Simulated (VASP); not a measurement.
# Ca3Mg (Fm-3m) in VASP: single point with PBEsol

Aim: the single point of Ca3Mg with PBEsol.

Program: VASP 6.6.1. These are calculated values, not measurements. Logs are shortened: lines on timing, memory, paths and dates and some standing lists are left out, and cuts for length are marked.

### 1 The cell of the first run

It takes space group Fm-3m (No. 225, cubic). The conventional cell has a = 8.203 Å, b = 8.203 Å, c = 8.203 Å, α = 90.00°, β = 90.00°, γ = 90.00°. Mg (site symmetry m-3m) has 14 Ca at 3.55 to 4.10 Å within 4.7 Å. Within 4.7 Å of Ca (site symmetry m-3m) lie 8 Ca at 3.55 Å and 6 Mg at 4.10 Å. Ca (site symmetry -43m) has 4 Mg at 3.55 Å and 10 Ca at 3.55 to 4.10 Å within 4.7 Å.

### 2 Single point, PBEsol

File INCAR:

```
SYSTEM = Ca3Mg
PREC     = Accurate       ! precision mode
ENCUT    = 600            ! plane-wave cutoff, eV
EDIFF    = 1E-6           ! SCF threshold, eV
ISMEAR   = 1              ! smearing method
SIGMA    = 0.1            ! smearing width, eV
LREAL    = .False.        ! projectors in reciprocal space
LASPH    = .True.         ! aspherical terms in the spheres
NELM     = 120            ! most SCF steps
ALGO     = Normal         ! electronic algorithm
ISIF     = 2              ! what is computed and relaxed
LWAVE    = .False.        ! write WAVECAR
LCHARG   = .False.        ! write CHGCAR
GGA      = PS             ! functional
NBANDS   = 24             ! bands
GGA_COMPAT= .False.
```

File KPOINTS:

```
regular mesh
0
Gamma
  5 5 5
  0 0 0
```

File POSCAR:

```
Ca3Mg
1.0
    0.0000000000      4.1016123340      4.1016123340
    4.1016123340      0.0000000000      4.1016123340
    4.1016123340      4.1016123340      0.0000000000
Mg Ca
1 3
Direct
    0.0000000000      0.0000000000      0.0000000000
    0.5000000000      0.5000000000      0.5000000000
    0.2500000000      0.2500000000      0.2500000000
    0.7500000000      0.7500000000      0.7500000000
```

Potentials or basis: VASP PAW PBE potentials, release 64 (Mg, Ca_sv).

Run with:

```bash
cat potpaw_PBE.64/Mg/POTCAR potpaw_PBE.64/Ca_sv/POTCAR > POTCAR
mpirun -np 1 vasp_std > vasp.out
```

OUTCAR:

```text
SYSTEM = Ca3Mg
   PREC = Accurate
   ENCUT = 600
   EDIFF = 1E-6
   ISMEAR = 1
   LREAL = .False.
   LASPH = .True.
   NELM = 120
   ISIF = 2
   GGA = PS

 ion  position               nearest neighbor table
   1  0.000  0.000  0.000-
   2  0.500  0.500  0.500-
   3  0.250  0.250  0.250-
   4  0.750  0.750  0.750-

  LATTYP: Found a face centered cubic cell.
 ALAT       =     8.2032246680

  Lattice vectors:

 A1 = (   0.0000000000,   4.1016123340,   4.1016123340)
 A2 = (   4.1016123340,   0.0000000000,   4.1016123340)
 A3 = (   4.1016123340,   4.1016123340,   0.0000000000)

Analysis of symmetry for initial positions (statically):
=====================================================================
 Subroutine PRICEL returns:
 Original cell was already a primitive cell.

 Routine SETGRP: Setting up the symmetry group for a
 face centered cubic supercell.

 Subroutine GETGRP returns: Found 48 space group operations
 (whereof 48 operations were pure point group operations)
 out of a pool of 48 trial point group operations.

The static configuration has the point symmetry O_h .

Analysis of symmetry for dynamics (positions and initial velocities):
=====================================================================
 Subroutine PRICEL returns:
 Original cell was already a primitive cell.

 Routine SETGRP: Setting up the symmetry group for a
 face centered cubic supercell.

 Subroutine GETGRP returns: Found 48 space group operations
 (whereof 48 operations were pure point group operations)
 out of a pool of 48 trial point group operations.

The dynamic configuration has the point symmetry O_h .

 Subroutine INISYM returns: Found 48 space group operations
 (whereof 48 operations are pure point group operations),
 and found     1 'primitive' translations

----------------------------------------------------------------------------------------

                                     Primitive cell

  volume of cell :     138.0047

  direct lattice vectors                    reciprocal lattice vectors
     0.000000000  4.101612334  4.101612334    -0.121903281  0.121903281  0.121903281
     4.101612334  0.000000000  4.101612334     0.121903281 -0.121903281  0.121903281
     4.101612334  4.101612334  0.000000000     0.121903281  0.121903281 -0.121903281

  length of vectors
     5.800555790  5.800555790  5.800555790     0.211142676  0.211142676  0.211142676

  position of ions in fractional coordinates (direct lattice)
     0.000000000  0.000000000  0.000000000
     0.500000000  0.500000000  0.500000000
     0.250000000  0.250000000  0.250000000
     0.750000000  0.750000000  0.750000000

  ion indices of the primitive-cell ions
   primitive index   ion index
                 1           1
                 2           2
                 3           3
                 4           4

----------------------------------------------------------------------------------------

 KPOINTS: regular mesh

Automatic generation of k-mesh.
 Grid dimensions read from file:
 generate k-points for:    5    5    5

 Generating k-lattice:

  Cartesian coordinates                     Fractional coordinates (reciprocal lattice)
    -0.024380656  0.024380656  0.024380656     0.200000000  0.000000000  0.000000000
     0.024380656 -0.024380656  0.024380656     0.000000000  0.200000000  0.000000000
     0.024380656  0.024380656 -0.024380656     0.000000000  0.000000000  0.200000000

  Length of vectors
     0.042228535  0.042228535  0.042228535

  Shift w.r.t. Gamma in fractional coordinates (k-lattice)
     0.000000000  0.000000000  0.000000000

 Subroutine IBZKPT returns following result:
 ===========================================

 Found     10 irreducible k-points:

 Following reciprocal coordinates:
            Coordinates               Weight
  0.000000  0.000000  0.000000      1.000000
  0.200000  0.000000  0.000000      8.000000
  0.400000  0.000000  0.000000      8.000000
  0.200000  0.200000  0.000000      6.000000
  0.400000  0.200000  0.000000     24.000000
 -0.400000  0.200000  0.000000     24.000000
 -0.200000  0.200000  0.000000     12.000000
  0.400000  0.400000  0.000000      6.000000
 -0.400000  0.400000  0.000000     12.000000
 -0.400000  0.400000  0.200000     24.000000
   k-points           NKPTS =     10   k-points in BZ     NKDIM =     10   number of bands    NBANDS=     24
   number of dos      NEDOS =    301   number of ions     NIONS =      4
   total plane-waves  NPLWV = 110592
   dimension x,y,z NGX =    48 NGY =   48 NGZ =   48
   dimension x,y,z NGXF=    96 NGYF=   96 NGZF=   96
   ions per type =               1   3
   NGX,Y,Z   is equivalent  to a cutoff of  13.76, 13.76, 13.76 a.u.
   NGXF,Y,Z  is equivalent  to a cutoff of  27.51, 27.51, 27.51 a.u.
 SYSTEM =  Ca3Mg
   PREC   = accura    normal or accurate (medium, high low for compatibility)
   ISTART =      0    job   : 0-new  1-cont  2-samecut
   ICHARG =      2    charge: 1-file 2-atom 10-const
   ISPIN  =      1    spin polarized calculation?
   LNONCOLLINEAR =      F non collinear calculations
   LSORBIT =      F    spin-orbit coupling
   LASPH  =      T    aspherical Exc in radial PAW
   ENCUT  =  600.0 eV  44.10 Ry    6.64 a.u.  11.59 11.59 11.59*2*pi/ulx,y,z
   NELM   =    120;   NELMIN=  2; NELMDL= -5     # of ELM steps
   EDIFF  = 0.1E-05   stopping-criterion for ELM
   LREAL  =      F    real-space projection
   EDIFFG = 0.1E-04   stopping-criterion for IOM
   NSW    =      0    number of steps for IOM
   IBRION =     -1    ionic relax: 0-MD 1-quasi-New 2-CG
   NFREE  =      0    steps in history (QN), initial steepest desc. (CG)
   ISIF   =      2    stress and relaxation
   ISYM   =      2    0-nonsym 1-usesym 2-fastsym
   POTIM  = 0.5000    time-step for ionic-motion
   TEBEG  =    0.0;   TEEND  =   0.0 temperature during run
   PSTRESS=    0.0 pullay stress
   NELECT =      32.0000    total number of electrons
   NUPDOWN=      -1.0000    fix difference up-down
   EMIN   =  10.00;   EMAX   =-10.00  energy-range for DOS
   EFERMI =   0.00;   METHOD = LEGACY
   ISMEAR =     1;   SIGMA  =   0.10  broadening in eV -4-tet -1-fermi 0-gaus
   EFERMI_NEDOS =   21; number of points for ismear=-14 and -15
   IALGO  =     38    algorithm
   IMIX   =      4    mixing-type and parameters
     AMIX     =   0.40;   BMIX     =  1.00
     AMIX_MAG =   1.60;   BMIX_MAG =  1.00
  volume/ion in A,a.u.               =      34.50       232.83
  Fermi-wavevector in a.u.,A,eV,Ry     =   1.005758  1.900607 13.762965  1.011549
  Thomas-Fermi vector in A             =   2.138458
   LORBIT       =      0    0 simple, 1 ext, 2 COOP (PROOUT), +10 PAW based schemes
   GGA     = PS    functional components
   LHFCALC =     F    Hartree Fock is set to
   AEXX    =    0.0000 exact exchange contribution
   IVDW    =     0    specifies the selected vdW correction
   LEPSILON=     F    determine dielectric tensor
   LRPA    =     F    only Hartree local field effects (RPA)
 non-spin polarized calculation
 Methfessel and Paxton  Order N= 1 SIGMA  =   0.10
  energy-cutoff  :      600.00
  volume of cell :      138.00
 maximum number of plane-waves:      4645
 NGX is ok and might be reduce to    48
   NGX = 23   NGY = 23   NGZ = 23

 number of electron      31.9999999 magnetization

 Free energy of the ion-electron system (eV)
  ---------------------------------------------------
  ext. energy  EPLUGINS =         0.00000000
  ---------------------------------------------------
  free energy    TOTEN  =        -8.03655940 eV

  energy without entropy =       -8.02168192  energy(sigma->0) =       -8.03160024

 E-fermi :   2.1897     XC(G=0):  -8.1972

 val. band max:        2.1710579454   @ k =   0.4000   0.4000   0.0000
 cond. band min:       2.1956688695   @ k =   0.2000   0.0000   0.0000
 fundamental gap:      0.0246109242
 Fermi energy:         2.1897244086

 k-point     1 :       0.0000    0.0000    0.0000
  band No.  band energies     occupation
      1     -39.4371      2.00000
      2     -39.2913      2.00000
      3     -39.2876      2.00000
      4     -20.5544      2.00000
      5     -20.5544      2.00000
      6     -20.5544      2.00000
[... 16 lines left out ...]
     23       5.6124      0.00000
     24       5.6124      0.00000

 k-point     2 :       0.2000    0.0000    0.0000
  band No.  band energies     occupation
      1     -39.4362      2.00000
      2     -39.2916      2.00000
      3     -39.2883      2.00000
      4     -20.5592      2.00000
      5     -20.5592      2.00000
      6     -20.5565      2.00000
[... 16 lines left out ...]
     23       5.2854      0.00000
     24       5.2854      0.00000

 k-point     3 :       0.4000    0.0000    0.0000
  band No.  band energies     occupation
      1     -39.4347      2.00000
      2     -39.2915      2.00000
      3     -39.2899      2.00000
      4     -20.5663      2.00000
      5     -20.5663      2.00000
      6     -20.5553      2.00000
[... 16 lines left out ...]
     23       4.7364      0.00000
     24       4.7364      0.00000

 k-point     4 :       0.2000    0.2000    0.0000
  band No.  band energies     occupation
      1     -39.4359      2.00000
      2     -39.2917      2.00000
      3     -39.2884      2.00000
      4     -20.5654      2.00000
      5     -20.5654      2.00000
      6     -20.5483      2.00000
[... 16 lines left out ...]
     23       5.1118      0.00000
     24       5.4583      0.00000

 k-point     5 :       0.4000    0.2000    0.0000
  band No.  band energies     occupation
      1     -39.4345      2.00000
      2     -39.2919      2.00000
      3     -39.2896      2.00000
      4     -20.5728      2.00000
      5     -20.5702      2.00000
      6     -20.5484      2.00000
[... 73 lines left out ...]
 k-point     8 :       0.4000    0.4000    0.0000
  band No.  band energies     occupation
      1     -39.4338      2.00000
      2     -39.2924      2.00000
      3     -39.2898      2.00000
      4     -20.5814      2.00000
      5     -20.5814      2.00000
      6     -20.5339      2.00000
[... 16 lines left out ...]
     23       4.6494      0.00000
     24       4.7890      0.00000

 k-point     9 :      -0.4000    0.4000    0.0000
  band No.  band energies     occupation
      1     -39.4335      2.00000
      2     -39.2921      2.00000
      3     -39.2905      2.00000
      4     -20.5807      2.00000
      5     -20.5784      2.00000
      6     -20.5401      2.00000
[... 16 lines left out ...]
     23       4.4376      0.00000
     24       5.2069      0.00000

 k-point    10 :      -0.4000    0.4000    0.2000
  band No.  band energies     occupation
      1     -39.4337      2.00000
      2     -39.2917      2.00000
      3     -39.2907      2.00000
      4     -20.5814      2.00000
      5     -20.5655      2.00000
      6     -20.5515      2.00000
[... 16 lines left out ...]
     23       4.5227      0.00000
     24       5.1714      0.00000

------------------------ aborting loop because EDIFF is reached ----------------------------------------

  FORCE on cell =-STRESS in cart. coord.  units (eV):
  Direction    XX          YY          ZZ          XY          YZ          ZX
  --------------------------------------------------------------------------------------
  -------------------------------------------------------------------------------------
  Total        0.0490724      0.0490724      0.0490724      0.0000000      0.0000000      0.0000000
  in kB        0.5697101      0.5697101      0.5697101      0.0000000      0.0000000      0.0000000
  external PRESSURE =       0.5697101 kB  Pullay stress =       0.0000000 kB

 VOLUME and BASIS-vectors are now :
 -----------------------------------------------------------------------------
  energy-cutoff  :      600.00
  volume of cell :      138.00
      direct lattice vectors                 reciprocal lattice vectors
     0.000000000  4.101612334  4.101612334    -0.121903281  0.121903281  0.121903281
     4.101612334  0.000000000  4.101612334     0.121903281 -0.121903281  0.121903281
     4.101612334  4.101612334  0.000000000     0.121903281  0.121903281 -0.121903281

 POSITION                                       TOTAL-FORCE (eV/Angst)
 -----------------------------------------------------------------------------------
      0.00000      0.00000      0.00000         0.000000     -0.000000      0.000000
      4.10161      4.10161      4.10161         0.000000     -0.000000      0.000000
      2.05081      2.05081      2.05081        -0.000000     -0.000000      0.000000
      6.15242      6.15242      6.15242         0.000000      0.000000     -0.000000
 -----------------------------------------------------------------------------------
    total drift:                               -0.000000     -0.000000     -0.000000

  FREE ENERGIE OF THE ION-ELECTRON SYSTEM (eV)
  ---------------------------------------------------
  free  energy   TOTEN  =        -8.0365594045 eV

  energy  without entropy=       -8.0216819211  energy(sigma->0) =       -8.03160024
```

Wall time 44 s (1 thread of Intel Xeon 8481C, shared host); peak memory 0.32 GiB.

Results:

```yaml
Free_energy: -8.0366 eV
Pressure: 0.1 GPa
Band_gap_on_the_k_mesh: zero (bands 16 and 17 overlap by 0.16 eV)
```

Levels at points of the mesh, in eV from the Fermi level:
```tsv
k point	band 14	band 15	band 16	band 17	band 18	band 19
(0.00, 0.00, 0.00)	0.11	0.11	0.11	0.38	0.38	1.01
```

Caveat: the PAW data sets were made with another functional, which shifts forces and pressure a little.

The gap in the log of VASP goes by the Fermi energy; the results here count the filled bands.